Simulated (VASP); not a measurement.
Calculation: PBEsol GGA, VASP's PBE PAW potentials (set 64) (plane waves; VASP).

A VASP calculation is set up with these files.

**POSCAR**
```
InAs
1
    0.0000000000     2.8327283118     2.8327283118
    2.8327283118     0.0000000000     2.8327283118
    2.8327283118     2.8327283118     0.0000000000
In As
1 1
Direct
  0.0000000000   0.0000000000   0.0000000000
  0.2500000000   0.2500000000   0.2500000000
```

**KPOINTS**
```
kpoints
0
G
  8 8 8
```

### INCAR
```
GGA=PS
NSW=40
SIGMA=0.05
ISIF=3   # ions, shape and volume
LREAL=F
PREC=Accurate
LASPH=T   # aspherical one-centre terms
ISMEAR=0   # Gaussian
LWAVE=F
SYSTEM=InAs
EDIFF=1E-6
EDIFFG=-0.02   # ionic stop
NELM=100
ALGO=Normal
ENCUT=500   # plane-wave cut-off (eV)
LCHARG=F
PSTRESS=200
LMAXMIX=4   # l cut-off of mixed one-centre charges
IBRION=2   # conjugate gradients
```

POTCAR, in this order: In_d As (PBE.64 set). Program: vasp_std.

The resulting files:

File OSZICAR:
```
       N       E                     dE             d eps       ncg     rms          rms(c)
DAV:   1     0.111820835063E+03    0.11182E+03   -0.86384E+03   762   0.154E+03
DAV:   2    -0.322213565449E+00   -0.11214E+03   -0.10863E+03   769   0.326E+02
DAV:   3    -0.812080974661E+01   -0.77986E+01   -0.77433E+01   979   0.900E+01
DAV:   4    -0.830528132071E+01   -0.18447E+00   -0.18439E+00   856   0.151E+01
DAV:   5    -0.831309513589E+01   -0.78138E-02   -0.78135E-02  1097   0.279E+00    0.631E+00
DAV:   6    -0.797931813932E+01    0.33378E+00   -0.49537E-01  1123   0.172E+01    0.343E+00
DAV:   7    -0.792341377090E+01    0.55904E-01   -0.20820E-01  1076   0.610E+00    0.746E-01
DAV:   8    -0.792130301465E+01    0.21108E-02   -0.23156E-02   936   0.235E+00    0.405E-01
DAV:   9    -0.792137331963E+01   -0.70305E-04   -0.13706E-03   919   0.358E-01    0.222E-01
DAV:  10    -0.792143741455E+01   -0.64095E-04   -0.27881E-04  1041   0.402E-01    0.100E-01
DAV:  11    -0.792145360132E+01   -0.16187E-04   -0.10210E-04  1049   0.227E-01    0.482E-02
DAV:  12    -0.792144975882E+01    0.38425E-05   -0.16065E-05  1004   0.673E-02    0.851E-03
DAV:  13    -0.792144973623E+01    0.22584E-07   -0.23192E-06   776   0.117E-02
   1 F= -.22464718E+01 E0= -.22464718E+01  d E =-.224647E+01
```

OUTCAR:
```
------------------------ aborting loop because EDIFF is reached ----------------------------------------
  FORCE on cell =-STRESS in cart. coord.  units (eV):
  Direction    XX          YY          ZZ          XY          YZ          ZX
  --------------------------------------------------------------------------------------
  Total        5.6948332      5.6948332      5.6948332      0.0000000      0.0000000     -0.0000000
  in kB      200.6997486    200.6997486    200.6997486      0.0000000      0.0000000     -0.0000000
  external PRESSURE =       0.6997486 kB  Pullay stress =     200.0000000 kB
  volume of cell :       45.46
      direct lattice vectors                 reciprocal lattice vectors
     0.000000000  2.832728312  2.832728312    -0.176508279  0.176508279  0.176508279
     2.832728312  0.000000000  2.832728312     0.176508279 -0.176508279  0.176508279
     2.832728312  2.832728312  0.000000000     0.176508279  0.176508279 -0.176508279
  FREE ENERGIE OF THE ION-ELECTRON SYSTEM (eV)
  ---------------------------------------------------
  free  energy   TOTEN  =        -7.9214497362 eV

  energy  without entropy=       -7.9214497362  energy(sigma->0) =       -7.92144974
  enthalpy is  TOTEN    =        -2.2464717870 eV   P V=        5.6749779492

 reached required accuracy - stopping structural energy minimisation
```
(Selected blocks of OUTCAR.)

The compound is InAs in the zinc blende structure. It was relaxed first under an external pressure of 20 GPa. At this pressure the zinc blende cell is hypothetical, held by its symmetry: real InAs turns into denser phases, first rock salt, well below it.
